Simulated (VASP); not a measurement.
Consider the following.

```
AlTi3
1.0
    0.00000     3.14468     3.14468
    3.14468     0.00000     3.14468
    3.14468     3.14468     0.00000
Ti Al
3 1
Direct
  0.75000   0.75000   0.75000
  0.25000   0.25000   0.25000
  0.00000   0.00000   0.00000
  0.50000   0.50000   0.50000
```

These are LDA (Ceperley-Alder, Perdew-Zunger), VASP's LDA PAW potentials (set 64) (plane waves; VASP) values and carry that method's errors. Numerical set-up: 400 eV cut-off, 10×10×10 Γ-centred mesh, tetrahedra with Blöchl corrections, potentials Ti_sv Al.

The run has a spin-polarised start and ends ferromagnetic, with 0.99 μB per cell.

Task: Tabulate the total density of states (states/eV per cell, both spins) against energy (eV; zero at the valence-band maximum or, without a gap, the Fermi level), from the bottom of the valence bands to just above the zero.

Result: 
```
E (eV) | DOS (states/eV)
    -9.97 |  0.00
    -9.78 |  0.00
    -9.48 |  0.00
    -9.29 |  0.00
    -9.10 |  0.00
    -8.80 |  0.00
    -8.61 |  0.00
    -8.42 |  0.00
    -8.13 |  0.00
    -7.93 |  0.00
    -7.74 |  0.01
    -7.45 | # 0.16
    -7.25 | # 0.24
    -7.06 | # 0.31
    -6.77 | ## 0.41
    -6.57 | ## 0.48
    -6.38 | ### 0.57
    -6.09 | ### 0.74
    -5.89 | #### 0.91
    -5.70 | ###### 1.34
    -5.41 | ########## 2.23
    -5.21 | ####### 1.61
    -5.02 |  0.00
    -4.73 |  0.00
    -4.53 |  0.00
    -4.34 |  0.00
    -4.05 |  0.08
    -3.85 | ## 0.47
    -3.66 | ######### 1.98
    -3.37 | ############# 2.98
    -3.17 | ###### 1.43
    -2.88 | ##### 1.08
    -2.69 | ####### 1.56
    -2.49 | ######## 1.79
    -2.20 | ############# 2.83
    -2.01 | ################## 3.97
    -1.81 | ######################## 5.37
    -1.52 | ########### 2.52
    -1.33 | ############# 2.89
    -1.14 | ##################### 4.62
    -0.84 | ############ 2.57
    -0.65 | ################# 3.86
    -0.46 | ############################## 6.61
    -0.16 | ############################## 6.71
     0.03 | ########################## 5.85
     0.22 | ########################### 6.01
```
The table stops here because the run held only 23 bands, too few for the empty Ti d states higher up.
Within 2 eV below the Fermi level the largest weight inside VASP's projection spheres is Ti d.

The structure comes from a computed database's Ti3Al entry (Fm-3m); how it stands against other phases isn't given here. It was relaxed first, which changed the volume by -8 %.
